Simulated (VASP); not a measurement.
Given:

```
SnSe2
1.0
    1.93632    -3.35380     0.00000
    1.93632     3.35380     0.00000
    0.00000     0.00000     6.89552
Sn Se
1 2
Direct
  0.00000   0.00000   0.00000
  0.33333   0.66667   0.23132
  0.66667   0.33333   0.76868
```

Computed with PBE GGA, VASP's PBE PAW potentials (set 64) (plane waves; VASP). Settings: 480 eV cut-off, 6×6×4 Γ-centred mesh, Gaussian smearing of 0.050 eV, potentials Sn_d Se.

Without a dispersion term in the relaxation, distances and binding between the weakly bound layers, chains or molecules are unreliable, and so is what depends on them. Unless said otherwise, spin-orbit coupling is left out, though it shifts the bands of the heavy elements here.

Each row applies one change to this cell, which was relaxed at other settings and keeps the small stress of the first row; at a fixed cut-off the stress holds a Pulay part, so it need not integrate to ΔE exactly. Stress is in GPa, positive when the cell is compressed; gaps are those on the k-mesh, and 0.00 means metallic.

```
change                                                          ΔE (meV/atom)    σxx    σyy    σzz  largest shear component, with its sign (GPa)  largest force (eV/Å)  gap (eV)
--------------------------------------------------------------  -------------  -----  -----  -----  --------------------------------------------  --------------------  --------
none                                                                      0.0   0.12   0.12   0.01                                          0.00                 0.005      0.69
atom 3 (Se) moved by -0.100 Å along y                                       ?      ?      ?      ?                                             ?                     ?         ?
biaxial strain of -0.5 % in the yz plane with the ions relaxed            0.4   0.26   0.58   0.07                                         -0.01                 0.002      0.65
uniaxial strain of +1.0 % along y with the ions relaxed                   0.5  -0.09  -0.72  -0.03                                          0.01                 0.008      0.67
biaxial strain of -1.0 % in the xy plane                                  3.0   1.51   1.51   0.72                                          0.00                 0.109      0.68
isotropic strain of +1.5 %                                                8.6  -2.07  -2.07  -2.00                                          0.00                 0.352      0.63
uniaxial strain of -1.5 % along x                                         2.5   1.69   0.63   0.53                                          0.06                 0.081      0.62
atom 3 (Se) moved by 0.025 Å along y                                      0.3   0.14   0.11   0.02                                          0.21                 0.068      0.66
biaxial strain of -1.5 % in the yz plane                                    ?      ?      ?      ?                                             ?                     ?         ?
```

### Question
Complete the blanks.

### Answer

- atom 3 (Se) moved by -0.100 Å along y, ΔE (meV/atom): 5.0
- atom 3 (Se) moved by -0.100 Å along y, σxx: 0.09
- atom 3 (Se) moved by -0.100 Å along y, σyy: 0.29
- atom 3 (Se) moved by -0.100 Å along y, σzz: 0.17
- atom 3 (Se) moved by -0.100 Å along y, largest shear component, with its sign (GPa): -0.94
- atom 3 (Se) moved by -0.100 Å along y, largest force (eV/Å): 0.313
- atom 3 (Se) moved by -0.100 Å along y, gap (eV): 0.62
- biaxial strain of -1.5 % in the yz plane, ΔE (meV/atom): 5.9
- biaxial strain of -1.5 % in the yz plane, σxx: 1.24
- biaxial strain of -1.5 % in the yz plane, σyy: 2.26
- biaxial strain of -1.5 % in the yz plane, σzz: 1.89
- biaxial strain of -1.5 % in the yz plane, largest shear component, with its sign (GPa): -0.07
- biaxial strain of -1.5 % in the yz plane, largest force (eV/Å): 0.306
- biaxial strain of -1.5 % in the yz plane, gap (eV): 0.69

Failed runs are left out, and for metals the shear rows, which the mesh's noise covers.

The compound is SnSe2 in the 1T layered structure.
